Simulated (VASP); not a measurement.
Computed with PW91 GGA, VASP's PBE PAW potentials (set 64) (plane waves; VASP).

VASP input:

File KPOINTS:
```
K-points
0
G
7 7 7
0 0 0
```

### INCAR
```
SYSTEM = Li2Se
PREC = Accurate
ENCUT = 520
EDIFF = 1E-7
NELM = 100
ALGO = Normal
LREAL = .FALSE.
LASPH = .TRUE.
ISMEAR = -5
GGA = 91
LMAXMIX = 4
LWAVE = .FALSE.
LCHARG = .TRUE.
LORBIT = 11
NEDOS = 601
ISIF = 2
LEFG = .TRUE.
```

**POSCAR**
```
Li2Se
1
    0.0000000000     3.0029779629     3.0029779629
    3.0029779629     0.0000000000     3.0029779629
    3.0029779629     3.0029779629     0.0000000000
Li Se
2 1
Direct
  0.2500000000   0.2500000000   0.2500000000
  0.7500000000   0.7500000000   0.7500000000
  0.0000000000   1.0000000000   0.0000000000
```

POTCAR, in this order: Li_sv Se (PBE.64 set). Program: vasp_std.

The resulting files:

OSZICAR:
```
       N       E                     dE             d eps       ncg     rms          rms(c)
DAV:   1     0.348101444389E+02    0.34810E+02   -0.57817E+03   400   0.119E+03
DAV:   2    -0.543793857604E+01   -0.40248E+02   -0.39252E+02   500   0.186E+02
DAV:   3    -0.112543368653E+02   -0.58164E+01   -0.58016E+01   716   0.530E+01
DAV:   4    -0.114070151778E+02   -0.15268E+00   -0.15260E+00   574   0.112E+01
DAV:   5    -0.114106722094E+02   -0.36570E-02   -0.36567E-02   618   0.132E+00    0.278E+00
DAV:   6    -0.112152049670E+02    0.19547E+00   -0.35237E-01   430   0.258E+00    0.173E+00
DAV:   7    -0.111970754555E+02    0.18130E-01   -0.16097E-01   542   0.194E+00    0.744E-01
DAV:   8    -0.112034481451E+02   -0.63727E-02   -0.20219E-02   516   0.963E-01    0.213E-01
DAV:   9    -0.112034399112E+02    0.82339E-05   -0.13429E-03   534   0.194E-01    0.103E-01
DAV:  10    -0.112037219889E+02   -0.28208E-03   -0.47164E-04   438   0.143E-01    0.381E-02
DAV:  11    -0.112037266958E+02   -0.47069E-05   -0.16148E-05   532   0.359E-02    0.131E-02
DAV:  12    -0.112037313127E+02   -0.46169E-05   -0.74813E-06   434   0.187E-02    0.316E-03
DAV:  13    -0.112037311434E+02    0.16937E-06   -0.32134E-07   586   0.536E-03    0.146E-03
DAV:  14    -0.112037309760E+02    0.16740E-06   -0.44856E-08   314   0.183E-03    0.473E-04
DAV:  15    -0.112037310080E+02   -0.32014E-07   -0.11597E-08   232   0.915E-04
   1 F= -.11203731E+02 E0= -.11203731E+02  d E =0.000000E+00
```

OUTCAR:
```
------------------------ aborting loop because EDIFF is reached ----------------------------------------
  FORCE on cell =-STRESS in cart. coord.  units (eV):
  Direction    XX          YY          ZZ          XY          YZ          ZX
  --------------------------------------------------------------------------------------
  Total        0.0257435      0.0257435      0.0257435      0.0000000      0.0000000     -0.0000000
  in kB        0.7615391      0.7615391      0.7615391      0.0000000      0.0000000     -0.0000000
  external PRESSURE =       0.7615391 kB  Pullay stress =       0.0000000 kB
  volume of cell :       54.16
      direct lattice vectors                 reciprocal lattice vectors
     0.000000000  3.002977963  3.002977963    -0.166501388  0.166501388  0.166501388
     3.002977963  0.000000000  3.002977963     0.166501388 -0.166501388  0.166501388
     3.002977963  3.002977963  0.000000000     0.166501388  0.166501388 -0.166501388
 POSITION                                       TOTAL-FORCE (eV/Angst)
 -----------------------------------------------------------------------------------
      1.50149      1.50149      1.50149        -0.000000     -0.000000     -0.000000
      4.50447      4.50447      4.50447         0.000000      0.000000      0.000000
      0.00000      0.00000      0.00000         0.000000      0.000000      0.000000
 -----------------------------------------------------------------------------------
    total drift:                                0.000000     -0.000000      0.000000
  FREE ENERGIE OF THE ION-ELECTRON SYSTEM (eV)
  ---------------------------------------------------
  free  energy   TOTEN  =       -11.2037310080 eV

  energy  without entropy=      -11.2037310080  energy(sigma->0) =      -11.20373101

 total charge

# of ion       s       p       d       tot
------------------------------------------
    1        2.018   0.049   0.000   2.068
    2        2.018   0.049   0.000   2.068
    3        1.422   2.503   0.004   3.928
--------------------------------------------------
tot          5.458   2.601   0.004   8.063

 Electric field gradients after diagonalization (V/A^2)
 (convention: |V_zz| > |V_xx| > |V_yy|)
----------------------------------------------------------------------
 ion       V_xx      V_yy      V_zz     asymmetry (V_yy - V_xx)/ V_zz
----------------------------------------------------------------------
   1      -0.006    -0.006     0.011       0.000
   2      -0.006    -0.006     0.011       0.000
   3       0.000     0.000    -0.000       0.000
```
(Selected blocks of OUTCAR.)

The compound is Li2Se in the antifluorite structure. It was relaxed first.
